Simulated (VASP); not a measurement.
Output of a VASP run:

File OSZICAR:
```
       N       E                     dE             d eps       ncg     rms          rms(c)
DAV:   1     0.402060824808E+03    0.40206E+03   -0.16559E+04 50544   0.450E+02
DAV:   2    -0.303091002635E+02   -0.43237E+03   -0.39415E+03 57672   0.178E+02
DAV:   3    -0.513213213441E+02   -0.21012E+02   -0.20550E+02 59508   0.426E+01
DAV:   4    -0.514378465608E+02   -0.11653E+00   -0.11646E+00 57872   0.313E+00
DAV:   5    -0.514383103234E+02   -0.46376E-03   -0.46375E-03 57844   0.206E-01    0.273E+01
DAV:   6    -0.504486041358E+02    0.98971E+00   -0.11727E+00 56960   0.866E+00    0.863E+00
DAV:   7    -0.500107994651E+02    0.43780E+00   -0.33035E-01 56104   0.540E+00    0.864E+00
DAV:   8    -0.497855528148E+02    0.22525E+00   -0.14660E-01 54944   0.248E+00    0.587E-01
DAV:   9    -0.497850655364E+02    0.48728E-03   -0.18073E-02 58520   0.408E-01    0.302E-01
DAV:  10    -0.497848231806E+02    0.24236E-03   -0.34684E-04 56672   0.570E-02    0.117E-01
DAV:  11    -0.497848122388E+02    0.10942E-04   -0.50684E-05 57052   0.217E-02    0.336E-02
DAV:  12    -0.497848112663E+02    0.97256E-06   -0.54418E-06 56104   0.791E-03    0.114E-02
DAV:  13    -0.497848110631E+02    0.20321E-06   -0.13447E-06 55836   0.263E-03    0.328E-03
DAV:  14    -0.497848110570E+02    0.61273E-08   -0.25644E-08 32092   0.468E-04
   1 F= -.49784811E+02 E0= -.49784811E+02  d E =-.149402E-14
 imaginary and real dielectric function
```

OUTCAR:
```
------------------------ aborting loop because EDIFF is reached ----------------------------------------
  FORCE on cell =-STRESS in cart. coord.  units (eV):
  Direction    XX          YY          ZZ          XY          YZ          ZX
  --------------------------------------------------------------------------------------
  Total       -0.1238468     -0.1262041     -0.0435157      0.0000000      0.0000000      0.0000000
  in kB       -2.3481701     -2.3928663     -0.8250708      0.0000000      0.0000000      0.0000000
  external PRESSURE =      -1.8553691 kB  Pullay stress =       0.0000000 kB
  volume of cell :       84.50
      direct lattice vectors                 reciprocal lattice vectors
     5.077635080  0.000000000  0.000000000     0.196942077  0.000000000  0.000000000
     0.000000000  5.840608353  0.000000000     0.000000000  0.171215041  0.000000000
     0.000000000  0.000000000  2.849352671     0.000000000  0.000000000  0.350956907
  FREE ENERGIE OF THE ION-ELECTRON SYSTEM (eV)
  ---------------------------------------------------
  free  energy   TOTEN  =       -49.7848110570 eV

  energy  without entropy=      -49.7848110570  energy(sigma->0) =      -49.78481106

 plasma frequency squared (from intraband transitions) (eV^2)
  --------------------------------------------------------------------------------------
       0.000       0.000       0.000
       0.000       0.000       0.000
       0.000       0.000       0.000

 plasma frequency squared (from interband transitions, int dw w eps(2)(w)) (eV^2)
  --------------------------------------------------------------------------------------
     660.605       0.000       0.000       0.000       0.000       0.000
       0.000      -0.000     658.028       0.000       0.000       0.000
       0.000       0.000       0.000       0.000     656.888       0.000
```
(Selected blocks of OUTCAR.)

**POSCAR**
```
P2Ru
1
    5.0776350800    -0.0000000000     0.0000000000
   -0.0000000000     5.8406083525     0.0000000000
    0.0000000000     0.0000000000     2.8493526713
P Ru
4 2
Direct
  0.3374456399   0.8719365577   0.5000000000
  0.6625543601   0.1280634423   0.5000000000
  0.8374456399   0.6280634423   1.0000000000
  0.1625543601   0.3719365577   0.0000000000
  0.5000000000   0.5000000000   0.5000000000
  0.0000000000   0.0000000000   0.0000000000
```

### Question
Write an INCAR and KPOINTS that could have produced this output.

### Answer
This is not unique; one that fits is the input of the run itself, LDA (Ceperley-Alder, Perdew-Zunger), plane waves, VASP's LDA PAW potentials (set 64).

INCAR:
```
SYSTEM = P2Ru
PREC = Accurate
ENCUT = 400
EDIFF = 1E-7
NELM = 100
ALGO = Normal
LREAL = .FALSE.
LASPH = .TRUE.
ISMEAR = 0
SIGMA = 0.01
LMAXMIX = 4
LWAVE = .FALSE.
LCHARG = .FALSE.
LOPTICS = .TRUE.
NBANDS = 84
NEDOS = 1001
CSHIFT = 0.1
```

### KPOINTS
```
K-points
0
G
10 9 18
```

POTCAR, in this order: P Ru_pv (LDA.64 set). Program: vasp_std.

The structure comes from a computed database's P2Ru entry (Pnnm); how it stands against other phases isn't given here. It was relaxed first.
